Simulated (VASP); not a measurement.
Level of theory: PW91 GGA, VASP's PBE PAW potentials (set 64) (plane waves; VASP 6.6.1).

Input for VASP

File KPOINTS:
```
Automatic mesh
0
Gamma
6 6 6
0 0 0
```

INCAR:
```
# general
SYSTEM  = TlBr
PREC    = Accurate
ENCUT   = 520
LREAL   = F
LASPH   = T

# electronic loop
EDIFF   = 1E-6
NELM    = 100
ALGO    = Normal
LMAXMIX = 4

# smearing
ISMEAR  = 0
SIGMA   = 0.05

# functional
GGA     = 91

# ions
IBRION  = 2
NSW     = 60
ISIF    = 3
EDIFFG  = -0.01

# output
LWAVE   = F
LCHARG  = F
```

POSCAR:
```
TlBr
1
    4.0343698356     0.0000000000    -0.0000000000
    0.0000000000     4.0343698356    -0.0000000000
   -0.0000000000     0.0000000000     4.0343698356
Tl Br
1 1
Direct
  0.0000000000   0.0000000000   0.0000000000
  0.5000000000   0.5000000000   0.5000000000
```

POTCAR, in this order: Tl_d Br (PBE.64 set). Program: vasp_std.

Output

OSZICAR:
```
       N       E                     dE             d eps       ncg     rms          rms(c)
DAV:   1     0.101924927052E+03    0.10192E+03   -0.98779E+03   568   0.124E+03
DAV:   2    -0.170670004147E+01   -0.10363E+03   -0.10037E+03   680   0.251E+02
DAV:   3    -0.588823009844E+01   -0.41815E+01   -0.41744E+01   614   0.452E+01
DAV:   4    -0.591223566649E+01   -0.24006E-01   -0.24002E-01   674   0.418E+00
DAV:   5    -0.591247474042E+01   -0.23907E-03   -0.23907E-03   620   0.402E-01    0.245E+00
DAV:   6    -0.562918766511E+01    0.28329E+00   -0.50919E-01   628   0.428E+00    0.142E+00
DAV:   7    -0.560035236585E+01    0.28835E-01   -0.15860E-01   572   0.207E+00    0.857E-01
DAV:   8    -0.560090678686E+01   -0.55442E-03   -0.19018E-02   614   0.998E-01    0.131E-01
DAV:   9    -0.560068006436E+01    0.22672E-03   -0.15481E-03   634   0.229E-01    0.788E-02
DAV:  10    -0.560083341269E+01   -0.15335E-03   -0.38833E-04   590   0.108E-01    0.258E-02
DAV:  11    -0.560082899675E+01    0.44159E-05   -0.27852E-05   638   0.393E-02    0.712E-03
DAV:  12    -0.560082962585E+01   -0.62910E-06   -0.19959E-06   544   0.102E-02
   1 F= -.56008296E+01 E0= -.56008296E+01  d E =-.560083E+01
```

### OUTCAR
```
------------------------ aborting loop because EDIFF is reached ----------------------------------------
  FORCE on cell =-STRESS in cart. coord.  units (eV):
  Direction    XX          YY          ZZ          XY          YZ          ZX
  --------------------------------------------------------------------------------------
  Total        0.0182197      0.0182197      0.0182197      0.0000000      0.0000000     -0.0000000
  in kB        0.4445548      0.4445548      0.4445548      0.0000000      0.0000000     -0.0000000
  external PRESSURE =       0.4445548 kB  Pullay stress =       0.0000000 kB
  volume of cell :       65.66
      direct lattice vectors                 reciprocal lattice vectors
     4.034369836  0.000000000  0.000000000     0.247870186  0.000000000  0.000000000
     0.000000000  4.034369836  0.000000000     0.000000000  0.247870186  0.000000000
     0.000000000  0.000000000  4.034369836     0.000000000  0.000000000  0.247870186
  FREE ENERGIE OF THE ION-ELECTRON SYSTEM (eV)
  ---------------------------------------------------
  free  energy   TOTEN  =        -5.6008296258 eV

  energy  without entropy=       -5.6008296258  energy(sigma->0) =       -5.60082963

 reached required accuracy - stopping structural energy minimisation
```
(Selected blocks of OUTCAR.)

The compound is TlBr in the CsCl type structure. It was relaxed first. The start is the result of an earlier pass.
